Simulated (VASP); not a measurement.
# Cd2SeS in VASP: a series of runs, part 2 of 2

VASP 6.6.1. Earlier steps stand in the parts before.

### 5 Molecular dynamics, PBE

The input, INCAR:

```
SYSTEM = Cd2SeS
PREC = Accurate
ENCUT = 520
EDIFF = 1E-5
ISMEAR = -1
SIGMA = 0.02
LREAL = .False.
LASPH = .True.
NELM = 100
ALGO = Normal
ISIF = 2
LWAVE = .False.
LCHARG = .False.
GGA = PE
NBANDS = 26
IBRION = 0
NSW = 40
POTIM = 2.0
TEBEG = 100.0
TEEND = 100.0
ISYM = 0
NELMIN = 4
RANDOM_SEED = 3656 0 0
MDALGO = 2
SMASS = 0
```

The input, KPOINTS:

```
regular mesh
0
Gamma
  4 4 4
  0 0 0
```

The input, POSCAR:

```
Cd2SeS
1.0
    2.1225876971      1.2254765783      6.9423767786
   -2.1225876971      1.2254765783      6.9423767786
    0.0000000000     -2.4509531567      6.9423767786
S Se Cd
1 1 2
Direct
   -0.0006849229     -0.0006849229     -0.0006849229
    0.5008635071      0.5008635071      0.5008635071
    0.6283811693      0.6283811693      0.6283811693
    0.1214402467      0.1214402467      0.1214402467
```

Potentials or basis: VASP PAW PBE potentials, release 64 (S, Se, Cd).

Launch:

```sh
$ cat potpaw_PBE.64/S/POTCAR potpaw_PBE.64/Se/POTCAR potpaw_PBE.64/Cd/POTCAR > POTCAR
$ mpirun -np 1 vasp_std > vasp.out
```

OUTCAR:

```text
SYSTEM = Cd2SeS
   PREC = Accurate
   ENCUT = 520
   EDIFF = 1E-5
   ISMEAR = -1
   LREAL = .False.
   LASPH = .True.
   NELM = 100
   ISIF = 2
   GGA = PE
   IBRION = 0
   NSW = 40
   POTIM = 2.0
   TEBEG = 100.0
   ISYM = 0
   NELMIN = 4

 ion  position               nearest neighbor table
   1  0.999  0.999  0.999-   4 2.54   3 2.57   3 2.57   3 2.57
   2  0.501  0.501  0.501-   4 2.63   4 2.63   4 2.63   3 2.66
   3  0.628  0.628  0.628-   1 2.57   1 2.57   1 2.57   2 2.66
   4  0.121  0.121  0.121-   1 2.54   2 2.63   2 2.63   2 2.63

IMPORTANT INFORMATION: All symmetrisations will be switched off!
NOSYMM: (Re-)initialisation of all symmetry stuff for point group C_1.

----------------------------------------------------------------------------------------

                                     Primitive cell

  volume of cell :     108.3503

  direct lattice vectors                    reciprocal lattice vectors
     2.122587697  1.225476578  6.942376779     0.235561527  0.136001511  0.048014296
    -2.122587697  1.225476578  6.942376779    -0.235561527  0.136001511  0.048014296
     0.000000000 -2.450953157  6.942376779     0.000000000 -0.272003023  0.048014296

  length of vectors
     7.362320742  7.362320742  7.362320742     0.276208285  0.276208285  0.276208285

  position of ions in fractional coordinates (direct lattice)
     0.999315077  0.999315077  0.999315077
     0.500863507  0.500863507  0.500863507
     0.628381169  0.628381169  0.628381169
     0.121440247  0.121440247  0.121440247

  ion indices of the primitive-cell ions
   primitive index   ion index
                 1           1
                 2           2
                 3           3
                 4           4

----------------------------------------------------------------------------------------

 KPOINTS: regular mesh

Automatic generation of k-mesh.
 Grid dimensions read from file:
 generate k-points for:    4    4    4

 Generating k-lattice:

  Cartesian coordinates                     Fractional coordinates (reciprocal lattice)
     0.058890382  0.034000378  0.012003574     0.250000000 -0.000000000  0.000000000
    -0.058890382  0.034000378  0.012003574    -0.000000000  0.250000000  0.000000000
     0.000000000 -0.068000756  0.012003574     0.000000000  0.000000000  0.250000000

  Length of vectors
     0.069052071  0.069052071  0.069052071

  Shift w.r.t. Gamma in fractional coordinates (k-lattice)
     0.000000000  0.000000000  0.000000000

 Subroutine IBZKPT returns following result:
 ===========================================

 Found     36 irreducible k-points:

 Following reciprocal coordinates:
            Coordinates               Weight
  0.000000  0.000000  0.000000      1.000000
  0.250000  0.000000  0.000000      2.000000
  0.000000  0.250000  0.000000      2.000000
 -0.000000 -0.000000  0.250000      2.000000
  0.500000  0.000000  0.000000      1.000000
  0.000000  0.500000  0.000000      1.000000
[... 16 lines left out ...]
  0.250000  0.250000  0.250000      2.000000
  0.500000  0.250000  0.250000      2.000000
 [... further k-points ...]
   k-points           NKPTS =     36   k-points in BZ     NKDIM =     36   number of bands    NBANDS=     26
   number of dos      NEDOS =    301   number of ions     NIONS =      4
   total plane-waves  NPLWV = 175616
   dimension x,y,z NGX =    56 NGY =   56 NGZ =   56
   dimension x,y,z NGXF=   112 NGYF=  112 NGZF=  112
   ions per type =               1   1   2
   NGX,Y,Z   is equivalent  to a cutoff of  12.65, 12.65, 12.65 a.u.
   NGXF,Y,Z  is equivalent  to a cutoff of  25.29, 25.29, 25.29 a.u.
 SYSTEM =  Cd2SeS
   PREC   = accura    normal or accurate (medium, high low for compatibility)
   ISTART =      0    job   : 0-new  1-cont  2-samecut
   ICHARG =      2    charge: 1-file 2-atom 10-const
   ISPIN  =      1    spin polarized calculation?
   LNONCOLLINEAR =      F non collinear calculations
   LSORBIT =      F    spin-orbit coupling
   LASPH  =      T    aspherical Exc in radial PAW
   ENCUT  =  520.0 eV  38.22 Ry    6.18 a.u.  13.69 13.69 13.69*2*pi/ulx,y,z
   NELM   =    100;   NELMIN=  4; NELMDL= -5     # of ELM steps
   EDIFF  = 0.1E-04   stopping-criterion for ELM
   LREAL  =      F    real-space projection
   EDIFFG = 0.1E-03   stopping-criterion for IOM
   NSW    =     40    number of steps for IOM
   IBRION =      0    ionic relax: 0-MD 1-quasi-New 2-CG
   NFREE  =      0    steps in history (QN), initial steepest desc. (CG)
   ISIF   =      2    stress and relaxation
   ISYM   =      0    0-nonsym 1-usesym 2-fastsym
   POTIM  = 2.0000    time-step for ionic-motion
   TEBEG  =  100.0;   TEEND  = 100.0 temperature during run
   PSTRESS=    0.0 pullay stress
   NELECT =      36.0000    total number of electrons
   NUPDOWN=      -1.0000    fix difference up-down
   EMIN   =  10.00;   EMAX   =-10.00  energy-range for DOS
   EFERMI =   0.00;   METHOD = LEGACY
   ISMEAR =    -1;   SIGMA  =   0.02  broadening in eV -4-tet -1-fermi 0-gaus
   EFERMI_NEDOS =   21; number of points for ismear=-14 and -15
   IALGO  =     38    algorithm
   IMIX   =      4    mixing-type and parameters
     AMIX     =   0.40;   BMIX     =  1.00
     AMIX_MAG =   1.60;   BMIX_MAG =  1.00
  volume/ion in A,a.u.               =      27.09       182.80
  Fermi-wavevector in a.u.,A,eV,Ry     =   1.133876  2.142715 17.492673  1.285675
  Thomas-Fermi vector in A             =   2.270580
   LORBIT       =      0    0 simple, 1 ext, 2 COOP (PROOUT), +10 PAW based schemes
   GGA     = PE    functional components
   LHFCALC =     F    Hartree Fock is set to
   AEXX    =    0.0000 exact exchange contribution
   IVDW    =     0    specifies the selected vdW correction
   LEPSILON=     F    determine dielectric tensor
   LRPA    =     F    only Hartree local field effects (RPA)
 molecular dynamics for ions
 non-spin polarized calculation
  energy-cutoff  :      520.00
  volume of cell :      108.35
 maximum number of plane-waves:      2939
 NGX is ok and might be reduce to    56
   NGX = 27   NGY = 27   NGZ = 27

--------------------------------------- Ionic step        1  -------------------------------------------

 number of electron      36.0000004 magnetization

 Free energy of the ion-electron system (eV)
  ---------------------------------------------------
  ext. energy  EPLUGINS =         0.00000000
  ---------------------------------------------------
  free energy    TOTEN  =       -11.55580488 eV

  energy without entropy =      -11.55580488  energy(sigma->0) =      -11.55580488

------------------------ aborting loop because EDIFF is reached ----------------------------------------

  FORCE on cell =-STRESS in cart. coord.  units (eV):
  Direction    XX          YY          ZZ          XY          YZ          ZX
  --------------------------------------------------------------------------------------
  -------------------------------------------------------------------------------------
  Total        1.2619483      1.2619485      1.1071575     -0.0000008     -0.0000008     -0.0000005
  in kB       18.6604475     18.6604508     16.3715535     -0.0000116     -0.0000112     -0.0000069
  external PRESSURE =      17.8974839 kB  Pullay stress =       0.0000000 kB
[... 121 lines left out ...]
  ENERGY OF THE ELECTRON-ION-THERMOSTAT SYSTEM (eV)
  ---------------------------------------------------
% ion-electron   TOTEN  =       -11.555182  see above
  kinetic energy EKIN   =         0.038151
  kin. lattice  EKIN_LAT=         0.000000  (temperature   98.38 K)
  nose potential ES     =        -0.000002
  nose kinetic   EPS    =         0.000000
  ---------------------------------------------------
  total energy   ETOTAL =       -11.517033 eV

[... ionic steps 4 to 37 ...]

--------------------------------------- Ionic step       38  -------------------------------------------

 number of electron      36.0000001 magnetization

------------------------ aborting loop because EDIFF is reached ----------------------------------------
[... 91 lines left out ...]
--------------------------------------- Ionic step       40  -------------------------------------------

 number of electron      36.0000001 magnetization

 Free energy of the ion-electron system (eV)
  ---------------------------------------------------
  ext. energy  EPLUGINS =         0.00000000
  ---------------------------------------------------
  free energy    TOTEN  =       -11.52427361 eV

  energy without entropy =      -11.52427361  energy(sigma->0) =      -11.52427361

 E-fermi :   1.3900     XC(G=0):  -8.9010

 val. band max:        1.0357952805   @ k =   0.0000   0.0000   0.0000
 cond. band min:       1.7410756808   @ k =   0.0000   0.0000   0.0000
 fundamental gap:      0.7052804003
 Fermi energy:         1.3900371324

 k-point     1 :       0.0000    0.0000    0.0000
  band No.  band energies     occupation
      1     -11.4335      2.00000
      2     -10.9808      2.00000
      3      -6.8775      2.00000
      4      -6.8326      2.00000
      5      -6.7983      2.00000
      6      -6.7037      2.00000
[... 685 lines left out ...]
     25       8.7345      0.00000
     26       8.8663      0.00000

 [... further k-points ...]
[... 5 lines left out ...]
  --------------------------------------------------------------------------------------
  -------------------------------------------------------------------------------------
  Total        1.1056395      0.6772993      2.0517381      0.1657295     -0.2044655     -0.2193510
  in kB       16.3491067     10.0152343     30.3390809      2.4506439     -3.0234336     -3.2435463
  external PRESSURE =      18.9011406 kB  Pullay stress =       0.0000000 kB
[... 25 lines left out ...]
  ENERGY OF THE ELECTRON-ION-THERMOSTAT SYSTEM (eV)
  ---------------------------------------------------
% ion-electron   TOTEN  =       -11.524274  see above
  kinetic energy EKIN   =         0.081695
  kin. lattice  EKIN_LAT=         0.000000  (temperature  210.67 K)
  nose potential ES     =        -0.119390
  nose kinetic   EPS    =         0.045439
  ---------------------------------------------------
  total energy   ETOTAL =       -11.516531 eV
```

Wall time 32 min (1 thread of Intel Xeon Platinum 8375C at 2.90GHz (Ice Lake), shared host); peak memory 0.6 GiB.

Step by step:
```tsv
step	potential energy change (eV)	largest force (eV/Å)	pressure (GPa)	volume (Å³)	temperature (K)
1	0.0000	0.0272	1.79	108.35	100
2	0.0001	0.0398	1.80	108.35	100
3	0.0006	0.0778	1.80	108.35	98
4	0.0015	0.1163	1.80	108.35	96
5	0.0028	0.1531	1.81	108.35	93
6	0.0044	0.1886	1.82	108.35	89
7	0.0062	0.2227	1.82	108.35	85
8	0.0083	0.2555	1.83	108.35	80
9	0.0107	0.2870	1.84	108.35	75
10	0.0132	0.3171	1.85	108.35	70
11	0.0158	0.3458	1.86	108.35	66
12	0.0185	0.3733	1.88	108.35	61
13	0.0213	0.3995	1.89	108.35	56
14	0.0241	0.4245	1.90	108.35	52
15	0.0269	0.4483	1.91	108.35	48
16	0.0297	0.4710	1.92	108.35	45
17	0.0324	0.4926	1.93	108.35	42
18	0.0351	0.5132	1.95	108.35	40
19	0.0376	0.5327	1.96	108.35	38
20	0.0400	0.5512	1.97	108.35	37
21	0.0423	0.5687	1.98	108.35	37
22	0.0443	0.5851	1.98	108.35	38
23	0.0462	0.6005	1.99	108.35	40
24	0.0478	0.6148	2.00	108.35	44
25	0.0492	0.6278	2.00	108.35	51
26	0.0502	0.6396	2.01	108.35	61
27	0.0509	0.6499	2.01	108.35	76
28	0.0512	0.6586	2.01	108.35	95
29	0.0511	0.6652	2.01	108.35	122
30	0.0505	0.6696	2.00	108.35	156
31	0.0495	0.6714	1.99	108.35	198
32	0.0480	0.6701	1.99	108.35	246
33	0.0461	0.6654	1.97	108.35	294
34	0.0439	0.6569	1.95	108.35	335
35	0.0415	0.6449	1.94	108.35	361
36	0.0392	0.6296	1.94	108.35	364
37	0.0369	0.6125	1.92	108.35	344
38	0.0348	0.5933	1.91	108.35	306
39	0.0331	0.5735	1.90	108.35	259
40	0.0315	0.5537	1.89	108.35	211
```

Caveat: the k points lie up to 0.43 Å⁻¹ apart.
